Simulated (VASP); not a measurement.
VASP runs on HfCo2 (space group Fd-3m) share one base input (PBEsol GGA, plane waves, VASP's PBE PAW potentials (set 64)) and change the settings named in each case.

### KPOINTS
```
kpoints
0
G
4 4 4
0 0 0
```

**INCAR**
```
! general
SYSTEM =HfCo2
PREC   =Accurate
ENCUT  =300   ! plane-wave cut-off (eV)
LREAL  =.FALSE.   ! projection in real space or not
LASPH  =.TRUE.   ! aspherical one-centre terms

! electronic loop
EDIFF  =1E-6   ! SCF stop (eV)
NELM   =100   ! most electronic steps
ALGO   =Normal
LMAXMIX=6

! smearing
ISMEAR =0
SIGMA  =0.136   ! width (eV)

! functional
GGA    =PS

! spin
ISPIN  =2   ! spin-polarised
MAGMOM =4*3.0 2*0.0

! ions
ISIF   =2

! output
LWAVE  =.FALSE.
LCHARG =.FALSE.
LORBIT =11
```

File POSCAR:
```
HfCo2
1
    0.0000000000     3.5247970000     3.5247970000
    3.5247970000     0.0000000000     3.5247970000
    3.5247970000     3.5247970000     0.0000000000
Co Hf
4 2
Direct
  0.1250000000   0.1250000000   0.1250000000
  0.6250000000   0.1250000000   0.1250000000
  0.1250000000   0.6250000000   0.1250000000
  0.1250000000   0.1250000000   0.6250000000
  0.7500000000   0.7500000000   0.7500000000
  0.5000000000   0.5000000000   0.5000000000
```

POTCAR, in this order: Co Hf_pv (PBE.64 set). Program: vasp_std.

```
change                                                                                                                                                                             E(σ→0) (eV/atom)  pressure (GPa)  −TS (eV)
---------------------------------------------------------------------------------------------------------------------------------------------------------------------------------  ----------------  --------------  --------
base run                                                                                                                                                                                    -8.9654          -18.82   -0.0901
GGA removed, POTCAR Co Hf_pv (LDA.64 set)                                                                                                                                                   -9.2668          -26.14   -0.1016
GGA_COMPAT = .FALSE., ISPIN removed, LNONCOLLINEAR = .TRUE., LSORBIT = .TRUE., MAGMOM = 0.0 0.0 3.0 0.0 0.0 3.0 0.0 0.0 3.0 0.0 0.0 3.0 0.0 0.0 0.0 0.0 0.0 0.0, program vasp_ncl           -9.1817          -21.13   -0.1049
KPOINTS 7×7×7 Γ-centred mesh                                                                                                                                                                -8.9510          -21.29   -0.0910
```
 Energies of different potentials or functionals have different zeros.  Unless said otherwise, spin-orbit coupling is left out, though it shifts the bands of the heavy elements here. At 300 eV the pressure can carry a Pulay error. The 4×4×4 mesh is not converged for the pressure: the 7×7×7 mesh moves it about as much as spin-orbit coupling does, so the shift in the spin-orbit row can't be taken as a converged effect. All runs start ferromagnetic on Co; the final moments are not listed and may differ between rows.

Left out are runs that ran out of time, are held back, or changed the cell or the kind of run, fixed moments of cells without a moment, rows past the twelfth, gaps on odd meshes, pressures of charged cells and columns that move by less than the noise.

The structure was generated: HfCo2 was put into an ordered model structure, which need not be its known phase. The cell was not relaxed at this level.
